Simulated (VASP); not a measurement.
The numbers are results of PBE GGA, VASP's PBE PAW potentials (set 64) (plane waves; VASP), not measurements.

A VASP calculation is set up with these files.

KPOINTS:
```
Automatic mesh
0
Gamma
8 8 8
0 0 0
```

**INCAR**
```
# general
SYSTEM  = GaFe3
PREC    = Accurate
ENCUT   = 400
LREAL   = .FALSE.
LASPH   = .TRUE.

# electronic loop
EDIFF   = 1E-6
NELM    = 100
ALGO    = Normal
LMAXMIX = 4

# smearing
ISMEAR  = 1
SIGMA   = 0.1

# functional
GGA     = PE

# spin
ISPIN   = 2

# ions
ISIF    = 2

# output
LWAVE   = .FALSE.
LCHARG  = .FALSE.
LORBIT  = 10
```

POSCAR:
```
GaFe3
1
    0.0000000000     2.8915950000     2.8915950000
    2.8915950000     0.0000000000     2.8915950000
    2.8915950000     2.8915950000     0.0000000000
Ga Fe
1 3
Direct
  0.0000000000   0.0000000000   0.0000000000
  0.5000000000   0.5000000000   0.5000000000
  0.7500000000   0.7500000000   0.7500000000
  0.2500000000   0.2500000000   0.2500000000
```

POTCAR, in this order: Ga_d Fe (PBE.64 set). Program: vasp_std. The INCAR's line for the spin-polarised start is left out here.

Output of the run:

### OSZICAR
```
...
DAV:  12    -0.276253486314E+02    0.61966E-02   -0.61339E-02  4218   0.315E+00    0.883E-01
DAV:  13    -0.276329406084E+02   -0.75920E-02   -0.14965E-02  3766   0.153E+00    0.135E+00
DAV:  14    -0.276348005024E+02   -0.18599E-02   -0.11840E-03  3787   0.401E-01    0.139E+00
DAV:  15    -0.276165784512E+02    0.18222E-01   -0.53458E-02  4199   0.281E+00    0.875E-01
DAV:  16    -0.275963905873E+02    0.20188E-01   -0.47156E-02  4348   0.289E+00    0.176E+00
DAV:  17    -0.275933106581E+02    0.30799E-02   -0.34951E-03  3337   0.596E-01    0.188E+00
DAV:  18    -0.276204359297E+02   -0.27125E-01   -0.91195E-02  4409   0.438E+00    0.821E-01
DAV:  19    -0.276301517303E+02   -0.97158E-02   -0.27839E-02  4396   0.206E+00    0.100E+00
DAV:  20    -0.276313418375E+02   -0.11901E-02   -0.21273E-03  3727   0.463E-01    0.104E+00
DAV:  21    -0.276356495322E+02   -0.43077E-02   -0.32218E-03  4704   0.690E-01    0.120E+00
DAV:  22    -0.276325392464E+02    0.31103E-02   -0.15252E-03  4537   0.532E-01    0.107E+00
DAV:  23    -0.276223374345E+02    0.10202E-01   -0.28726E-02  4415   0.223E+00    0.735E-01
DAV:  24    -0.276156846986E+02    0.66527E-02   -0.24077E-02  4497   0.185E+00    0.849E-01
DAV:  25    -0.276104285631E+02    0.52561E-02   -0.10794E-02  4382   0.118E+00    0.106E+00
DAV:  26    -0.276128454791E+02   -0.24169E-02   -0.20806E-03  4190   0.624E-01    0.963E-01
DAV:  27    -0.276149127703E+02   -0.20673E-02   -0.19721E-03  4499   0.509E-01    0.883E-01
DAV:  28    -0.276190291198E+02   -0.41163E-02   -0.86957E-03  4397   0.111E+00    0.760E-01
DAV:  29    -0.276284443740E+02   -0.94153E-02   -0.53327E-02  4399   0.276E+00    0.945E-01
DAV:  30    -0.276350293679E+02   -0.65850E-02   -0.13744E-02  4439   0.127E+00    0.123E+00
DAV:  31    -0.276325749414E+02    0.24544E-02   -0.20893E-03  4141   0.630E-01    0.112E+00
DAV:  32    -0.276258252654E+02    0.67497E-02   -0.14934E-02  4484   0.150E+00    0.847E-01
DAV:  33    -0.276195620848E+02    0.62632E-02   -0.20080E-02  4405   0.170E+00    0.772E-01
DAV:  34    -0.276196648367E+02   -0.10275E-03   -0.86210E-04  2718   0.282E-01    0.757E-01
DAV:  35    -0.276165476634E+02    0.31172E-02   -0.51444E-03  4673   0.855E-01    0.834E-01
DAV:  36    -0.276156509520E+02    0.89671E-03   -0.67152E-04  4271   0.261E-01    0.860E-01
DAV:  37    -0.276158646608E+02   -0.21371E-03   -0.46551E-05  3639   0.935E-02    0.853E-01
DAV:  38    -0.276203550918E+02   -0.44904E-02   -0.13056E-02  4447   0.138E+00    0.753E-01
DAV:  39    -0.276266098726E+02   -0.62548E-02   -0.25359E-02  4452   0.187E+00    0.882E-01
DAV:  40    -0.276290097569E+02   -0.23999E-02   -0.41858E-03  4343   0.663E-01    0.989E-01
DAV:  41    -0.276309718827E+02   -0.19621E-02   -0.16589E-03  4389   0.460E-01    0.108E+00
DAV:  42    -0.276290939643E+02    0.18779E-02   -0.12797E-03  4424   0.488E-01    0.998E-01
DAV:  43    -0.276248513584E+02    0.42426E-02   -0.87366E-03  4474   0.114E+00    0.836E-01
DAV:  44    -0.276211545001E+02    0.36969E-02   -0.88959E-03  4506   0.110E+00    0.770E-01
DAV:  45    -0.276187995075E+02    0.23550E-02   -0.50715E-03  4466   0.796E-01    0.781E-01
DAV:  46    -0.276180517663E+02    0.74774E-03   -0.65351E-04  4323   0.264E-01    0.795E-01
DAV:  47    -0.276182292612E+02   -0.17749E-03   -0.49869E-05  3325   0.973E-02    0.791E-01
DAV:  48    -0.276181226258E+02    0.10664E-03   -0.39971E-06  2227   0.318E-02    0.796E-01
DAV:  49    -0.276182715472E+02   -0.14892E-03   -0.93880E-06  3062   0.431E-02    0.791E-01
DAV:  50    -0.276183500064E+02   -0.78459E-04   -0.52152E-06  2716   0.255E-02    0.789E-01
DAV:  51    -0.276200793534E+02   -0.17293E-02   -0.20380E-03  4485   0.546E-01    0.756E-01
DAV:  52    -0.276207682217E+02   -0.68887E-03   -0.52416E-04  4577   0.242E-01    0.753E-01
DAV:  53    -0.276243340831E+02   -0.35659E-02   -0.89008E-03  4456   0.114E+00    0.795E-01
DAV:  54    -0.276265043676E+02   -0.21703E-02   -0.34056E-03  4541   0.638E-01    0.868E-01
DAV:  55    -0.276262972635E+02    0.20710E-03   -0.14432E-04  3107   0.153E-01    0.862E-01
DAV:  56    -0.276232336812E+02    0.30636E-02   -0.55027E-03  4487   0.898E-01    0.777E-01
DAV:  57    -0.276219526853E+02    0.12810E-02   -0.17865E-03  4533   0.455E-01    0.753E-01
DAV:  58    -0.276213219449E+02    0.63074E-03   -0.57715E-04  4444   0.262E-01    0.743E-01
DAV:  59    -0.276160459830E+02    0.52760E-02   -0.20545E-02  4566   0.171E+00    0.830E-01
DAV:  60    -0.276161816555E+02   -0.13567E-03   -0.60448E-04  2703   0.223E-01    0.823E-01
DAV:  61    -0.276157232471E+02    0.45841E-03   -0.16037E-04  4883   0.148E-01    0.839E-01
DAV:  62    -0.276159856927E+02   -0.26245E-03   -0.36689E-05  4374   0.786E-02    0.830E-01
DAV:  63    -0.276160320847E+02   -0.46392E-04   -0.17161E-06  1686   0.152E-02    0.828E-01
DAV:  64    -0.276158938919E+02    0.13819E-03   -0.68377E-06  2583   0.409E-02    0.835E-01
DAV:  65    -0.276164924146E+02   -0.59852E-03   -0.19960E-04  4537   0.175E-01    0.815E-01
DAV:  66    -0.276143758663E+02    0.21165E-02   -0.30402E-03  4631   0.665E-01    0.879E-01
DAV:  67    -0.276139015029E+02    0.47436E-03   -0.23512E-04  4291   0.143E-01    0.894E-01
DAV:  68    -0.276172740459E+02   -0.33725E-02   -0.68979E-03  4564   0.100E+00    0.784E-01
DAV:  69    -0.276234698498E+02   -0.61958E-02   -0.29245E-02  4451   0.201E+00    0.761E-01
DAV:  70    -0.276233810243E+02    0.88825E-04   -0.96306E-04  2725   0.330E-01    0.763E-01
DAV:  71    -0.276211339071E+02    0.22471E-02   -0.39364E-03  4636   0.736E-01    0.733E-01
DAV:  72    -0.276200134364E+02    0.11205E-02   -0.11741E-03  4427   0.370E-01    0.734E-01
DAV:  73    -0.276198190327E+02    0.19440E-03   -0.86740E-05  4113   0.927E-02    0.734E-01
DAV:  74    -0.276189238474E+02    0.89519E-03   -0.62351E-04  4650   0.290E-01    0.746E-01
DAV:  75    -0.276217458228E+02   -0.28220E-02   -0.58791E-03  4631   0.938E-01    0.725E-01
DAV:  76    -0.276183509204E+02    0.33949E-02   -0.86295E-03  4770   0.115E+00    0.750E-01
DAV:  77    -0.276214595451E+02   -0.31086E-02   -0.66550E-03  4624   0.101E+00    0.716E-01
DAV:  78    -0.276215573240E+02   -0.97779E-04   -0.12342E-04  2732   0.848E-02    0.720E-01
DAV:  79    -0.276204771717E+02    0.10802E-02   -0.94907E-04  4602   0.381E-01    0.719E-01
DAV:  80    -0.276209110455E+02   -0.43387E-03   -0.11649E-04  4501   0.146E-01    0.714E-01
DAV:  81    -0.276369656302E+02   -0.16055E-01   -0.12862E-01  4551   0.433E+00    0.131E+00
DAV:  82    -0.276679279755E+02   -0.30962E-01   -0.11069E-01  4551   0.390E+00    0.247E+00
DAV:  83    -0.276935445725E+02   -0.25617E-01   -0.35920E-02  4405   0.219E+00    0.322E+00
DAV:  84    -0.276935855082E+02   -0.40936E-04   -0.14310E-03  2717   0.449E-01    0.322E+00
DAV:  85    -0.277141251271E+02   -0.20540E-01   -0.14567E-02  4628   0.159E+00    0.366E+00
DAV:  86    -0.277585079229E+02   -0.44383E-01   -0.52865E-02  4556   0.294E+00    0.422E+00
DAV:  87    -0.278411788503E+02   -0.82671E-01   -0.14904E-01  4514   0.499E+00    0.501E+00
DAV:  88    -0.278831856307E+02   -0.42007E-01   -0.32935E-02  4301   0.204E+00    0.535E+00
DAV:  89    -0.279550995167E+02   -0.71914E-01   -0.12005E-01  4551   0.470E+00    0.605E+00
DAV:  90    -0.277727136349E+02    0.18239E+00   -0.52184E-01  4638   0.107E+01    0.442E+00
DAV:  91    -0.276473765161E+02    0.12534E+00   -0.55551E-01  4590   0.940E+00    0.201E+00
DAV:  92    -0.276793366965E+02   -0.31960E-01   -0.73176E-02  4309   0.352E+00    0.286E+00
DAV:  93    -0.276844453822E+02   -0.51087E-02   -0.28079E-03  3928   0.435E-01    0.300E+00
DAV:  94    -0.276916168711E+02   -0.71715E-02   -0.26153E-03  4694   0.602E-01    0.320E+00
DAV:  95    -0.276928332801E+02   -0.12164E-02   -0.14816E-04  3740   0.111E-01    0.323E+00
DAV:  96    -0.276985833053E+02   -0.57500E-02   -0.13432E-03  4655   0.462E-01    0.337E+00
DAV:  97    -0.277050539206E+02   -0.64706E-02   -0.20200E-03  4528   0.555E-01    0.352E+00
DAV:  98    -0.277114540562E+02   -0.64001E-02   -0.17889E-03  4445   0.517E-01    0.365E+00
DAV:  99    -0.277139251770E+02   -0.24711E-02   -0.33233E-04  4382   0.205E-01    0.370E+00
DAV: 100    -0.277121121065E+02    0.18131E-02   -0.13833E-04  4335   0.167E-01
   1 F= -.27712112E+02 E0= -.27711334E+02  d E =-.233423E-02  mag=    -3.9732
```

### OUTCAR
```
------------------------ aborting loop EDIFF was not reached (unconverged)  ----------------------------
  FORCE on cell =-STRESS in cart. coord.  units (eV):
  Direction    XX          YY          ZZ          XY          YZ          ZX
  --------------------------------------------------------------------------------------
  Total        0.4812460      0.4812460      0.4812460      0.0000000      0.0000000     -0.0000000
  in kB       15.9453953     15.9453953     15.9453953      0.0000000      0.0000000     -0.0000000
  external PRESSURE =      15.9453953 kB  Pullay stress =       0.0000000 kB
  volume of cell :       48.36
      direct lattice vectors                 reciprocal lattice vectors
     0.000000000  2.891595000  2.891595000    -0.172914948  0.172914948  0.172914948
     2.891595000  0.000000000  2.891595000     0.172914948 -0.172914948  0.172914948
     2.891595000  2.891595000  0.000000000     0.172914948  0.172914948 -0.172914948
 POSITION                                       TOTAL-FORCE (eV/Angst)
 -----------------------------------------------------------------------------------
      0.00000      0.00000      0.00000         0.000000     -0.000000     -0.000000
      2.89160      2.89160      2.89160         0.000000     -0.000000     -0.000000
      4.33739      4.33739      4.33739        -0.000000      0.000000      0.000000
      1.44580      1.44580      1.44580        -0.000000      0.000000     -0.000000
 -----------------------------------------------------------------------------------
    total drift:                                0.000012      0.000012      0.000012
  FREE ENERGIE OF THE ION-ELECTRON SYSTEM (eV)
  ---------------------------------------------------
  free  energy   TOTEN  =       -27.7121121065 eV

  energy  without entropy=      -27.7097778807  energy(sigma->0) =      -27.71133403

 total charge

# of ion       s       p       d       tot
------------------------------------------
    1        0.869   0.912  10.033  11.813
    2        0.464   0.498   6.227   7.188
    3        0.407   0.479   6.312   7.198
    4        0.411   0.482   6.360   7.252
--------------------------------------------------
tot          2.150   2.370  28.931  33.452

 magnetization (x)

# of ion       s       p       d       tot
------------------------------------------
    1       -0.004   0.051   0.002   0.048
    2       -0.005   0.017  -2.434  -2.422
    3        0.018   0.035  -0.949  -0.897
    4        0.009   0.024  -1.420  -1.387
--------------------------------------------------
tot          0.017   0.126  -4.802  -4.659
```
(Selected blocks of OUTCAR.)

stdout:
```
...
 -----------------------------------------------------------------------------
|                                                                             |
|           W    W    AA    RRRRR   N    N  II  N    N   GGGG   !!!           |
|           W    W   A  A   R    R  NN   N  II  NN   N  G    G  !!!           |
|           W    W  A    A  R    R  N N  N  II  N N  N  G       !!!           |
|           W WW W  AAAAAA  RRRRR   N  N N  II  N  N N  G  GGG   !            |
|           WW  WW  A    A  R   R   N   NN  II  N   NN  G    G                |
|           W    W  A    A  R    R  N    N  II  N    N   GGGG   !!!           |
|                                                                             |
|     The electronic self-consistency was not achieved in the given           |
|     number of steps (NELM). The forces and other quantities evaluated       |
|     might not be reliable so examine the results carefully. If you find     |
|     spurious results, we suggest increasing NELM, if you were close to      |
|     convergence or switching to a different ALGO or adjusting the           |
|     density mixing parameters otherwise.                                    |
|                                                                             |
 -----------------------------------------------------------------------------

 -----------------------------------------------------------------------------
|                                                                             |
|           W    W    AA    RRRRR   N    N  II  N    N   GGGG   !!!           |
|           W    W   A  A   R    R  NN   N  II  NN   N  G    G  !!!           |
|           W    W  A    A  R    R  N N  N  II  N N  N  G       !!!           |
|           W WW W  AAAAAA  RRRRR   N  N N  II  N  N N  G  GGG   !            |
|           WW  WW  A    A  R   R   N   NN  II  N   NN  G    G                |
|           W    W  A    A  R    R  N    N  II  N    N   GGGG   !!!           |
|                                                                             |
|     Your highest band is occupied at some k-points! Unless you are          |
|     performing a calculation for an insulator or semiconductor, without     |
|     unoccupied bands, you have included TOO FEW BANDS!! Please increase     |
|     the parameter NBANDS in file INCAR to ensure that the highest band      |
|     is unoccupied at all k-points. It is always recommended to include      |
|     a few unoccupied bands to accelerate the convergence of                 |
|     molecular-dynamics runs (even for insulators or semiconductors),        |
|     since the presence of unoccupied bands improves wavefunction            |
|     prediction and helps to suppress 'band-crossings'.                      |
|                                                                             |
 -----------------------------------------------------------------------------

   1 F= -.27712112E+02 E0= -.27711334E+02  d E =-.233423E-02  mag=    -3.9732
```

Convergence was not reached.

The run starts from antiparallel iron moments (first and third Fe down, second Fe up in the POSCAR's order), not from ferromagnetic order. The energy, moments and pressure printed are those of the last, unconverged step.

The structure comes from a computed database's GaFe3 entry (Fm-3m); how it stands against other phases isn't given here. The cell was not relaxed at this level. The run is one of a series of settings (another spin-polarised start against the base run), some of them coarse on purpose. VASP warned that the highest band is occupied, so more bands are needed.
